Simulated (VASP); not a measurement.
These are PBEsol GGA, VASP's PBE PAW potentials (set 64) (plane waves; VASP) values and carry that method's errors.

VASP input:

INCAR:
```
! general
SYSTEM =GeO2
PREC   =Accurate
ENCUT  =400   ! plane-wave cut-off (eV)
LREAL  =F   ! projection in real space or not
LASPH  =T   ! aspherical one-centre terms

! electronic loop
EDIFF  =1E-6
NELM   =100
ALGO   =Normal
LMAXMIX=4

! smearing
ISMEAR =-1
SIGMA  =0.05   ! width (eV)

! functional
GGA    =PS   ! PBEsol

! ions
ISIF   =2   ! forces and stress, cell fixed

! output
LWAVE  =F
LCHARG =F
```

POSCAR:
```
GeO2
1
    4.3894750000     0.0000000000     0.0000000000
    0.0000000000     4.3894750000     0.0000000000
    0.0000000000     0.0000000000     2.8615520000
Ge O
2 4
Direct
  0.5000000000   0.5000000000   0.5000000000
  0.0000000000   0.0000000000   0.0000000000
  0.6942300000   0.6942300000   0.0000000000
  0.3057700000   0.3057700000   0.0000000000
  0.8057700000   0.1942300000   0.5000000000
  0.1942300000   0.8057700000   0.5000000000
```

File KPOINTS:
```
K-points
0
Gamma
  7 7 10
0 0 0
```

POTCAR, in this order: Ge_d O (PBE.64 set). Program: vasp_std.

At this cut-off the stress carries a Pulay error, which pulls relaxed volumes low.

Problem. Predict the energy per atom (σ→0), band gap (on the k-mesh).

Solution. 
```
Item                              Result
------------------------  --------------
energy per atom (σ→0)     -6.867 eV/atom
band gap (on the k-mesh)         1.91 eV
```

OSZICAR:
```
...
DAV:   7    -0.412579967904E+02    0.17928E-01   -0.13926E+00  4329   0.693E+00    0.274E+00
DAV:   8    -0.412105387104E+02    0.47458E-01   -0.16786E-01  5443   0.585E+00    0.521E-01
DAV:   9    -0.412034067449E+02    0.71320E-02   -0.38406E-02  5512   0.351E+00    0.161E-01
DAV:  10    -0.412036196048E+02   -0.21286E-03   -0.26248E-03  5040   0.432E-01    0.730E-02
DAV:  11    -0.412036230440E+02   -0.34392E-05   -0.14167E-04  5299   0.233E-01    0.213E-02
DAV:  12    -0.412036215272E+02    0.15167E-05   -0.18967E-05  5408   0.103E-01    0.358E-03
DAV:  13    -0.412036217287E+02   -0.20145E-06   -0.47633E-06  4524   0.187E-02
   1 F= -.41203622E+02 E0= -.41203622E+02  d E =-.805470E-10
```

The structure comes from a computed database's GeO2 entry; how it stands against other phases isn't given here. The cell was not relaxed at this level. The run is one of a series of settings (GGA = PS against the base run), some of them coarse on purpose.
